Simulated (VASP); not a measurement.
All values below come from PBE GGA, VASP's PBE PAW potentials (set 64) (plane waves; VASP).

A VASP calculation is set up with these files.

**INCAR**
```
NELECT = 253.0
SYSTEM = In32P31
SIGMA = 0.05   ! width (eV)
ALGO = Fast
LCHARG = .FALSE.
ISYM = 0
ISPIN = 2   ! spin-polarised
NELMIN = 4
NUPDOWN = 1
ISIF = 2   ! forces and stress, cell fixed
NSW = 60   ! most ionic steps
LORBIT = 10
LASPH = .TRUE.   ! aspherical one-centre terms
ISMEAR = 0
ENCUT = 400   ! plane-wave cut-off (eV)
LWAVE = .TRUE.
LMAXMIX = 4   ! l cut-off of mixed one-centre charges
IBRION = 2   ! conjugate gradients
EDIFFG = -0.03   ! ionic stop
EDIFF = 1E-5
LREAL = Auto   ! projection in real space or not
PREC = Normal
NELM = 100
GGA = PE
MAGMOM = 63*0.0159
```

### POSCAR
```
In32P31
1
   11.9995217332     0.0000000000     0.0000000000
    0.0000000000    11.9995217332    -0.0000000000
   -0.0000000000    -0.0000000000    11.9995217332
In P
32 31
Direct
  0.5000000000   0.0000000000   0.0000000000
  0.7500000000   0.2500000000   0.0000000000
  0.7500000000   0.0000000000   0.2500000000
  0.0000000000   0.0000000000   0.0000000000
  0.2500000000   0.2500000000   0.0000000000
  0.5000000000   0.5000000000   0.0000000000
  0.7500000000   0.7500000000   0.0000000000
  0.2500000000   0.0000000000   0.2500000000
  0.5017240000   0.2541880000   0.2511650000
  0.7458970000   0.4969300000   0.2512380000
  0.5000000000   0.0000000000   0.5000000000
  0.7542140000   0.2465940000   0.5025270000
  0.7500000000   0.0000000000   0.7500000000
  0.0000000000   0.5000000000   0.0000000000
  0.2500000000   0.7500000000   0.0000000000
  0.0000000000   0.2500000000   0.2500000000
  0.2500000000   0.5000000000   0.2500000000
  0.5000000000   0.7500000000   0.2500000000
  0.0000000000   0.0000000000   0.5000000000
  0.2500000000   0.2500000000   0.5000000000
  0.5030200000   0.4958310000   0.4968020000
  0.7500000000   0.7500000000   0.5000000000
  0.2500000000   0.0000000000   0.7500000000
  0.5000000000   0.2500000000   0.7500000000
  0.7500000000   0.5000000000   0.7500000000
  0.0000000000   0.7500000000   0.2500000000
  0.0000000000   0.5000000000   0.5000000000
  0.2500000000   0.7500000000   0.5000000000
  0.0000000000   0.2500000000   0.7500000000
  0.2500000000   0.5000000000   0.7500000000
  0.5000000000   0.7500000000   0.7500000000
  0.0000000000   0.7500000000   0.7500000000
  0.6250000000   0.1250000000   0.1250000000
  0.8750000000   0.3750000000   0.1250000000
  0.8750000000   0.1250000000   0.3750000000
  0.1250000000   0.1250000000   0.1250000000
  0.3750000000   0.3750000000   0.1250000000
  0.6250000000   0.6250000000   0.1250000000
  0.8750000000   0.8750000000   0.1250000000
  0.3750000000   0.1250000000   0.3750000000
  0.8750000000   0.6250000000   0.3750000000
  0.6250000000   0.1250000000   0.6250000000
  0.8750000000   0.3750000000   0.6250000000
  0.8750000000   0.1250000000   0.8750000000
  0.1250000000   0.6250000000   0.1250000000
  0.3750000000   0.8750000000   0.1250000000
  0.1250000000   0.3750000000   0.3750000000
  0.3750000000   0.6250000000   0.3750000000
  0.6250000000   0.8750000000   0.3750000000
  0.1250000000   0.1250000000   0.6250000000
  0.3750000000   0.3750000000   0.6250000000
  0.6250000000   0.6250000000   0.6250000000
  0.8750000000   0.8750000000   0.6250000000
  0.3750000000   0.1250000000   0.8750000000
  0.6250000000   0.3750000000   0.8750000000
  0.8750000000   0.6250000000   0.8750000000
  0.1250000000   0.8750000000   0.3750000000
  0.1250000000   0.6250000000   0.6250000000
  0.3750000000   0.8750000000   0.6250000000
  0.1250000000   0.3750000000   0.8750000000
  0.3750000000   0.6250000000   0.8750000000
  0.6250000000   0.8750000000   0.8750000000
  0.1250000000   0.8750000000   0.8750000000
```

KPOINTS:
```
Automatic mesh
0
Gamma
1 1 1
0 0 0
```

POTCAR, in this order: In P (PBE.64 set). Program: vasp_gam.

Question: What will the output report for the number of irreducible k-points (NKPTS), largest plane-wave count, FFT grid (NGX, NGY, NGZ)?

Answer: 
The number of irreducible k-points (NKPTS) is 1 and the largest plane-wave count is 15720. The FFT grid (NGX, NGY, NGZ) comes out as 60 × 60 × 60.

The cell is a supercell with a defect, built from InP (zinc blende): vac_P, charge -2.
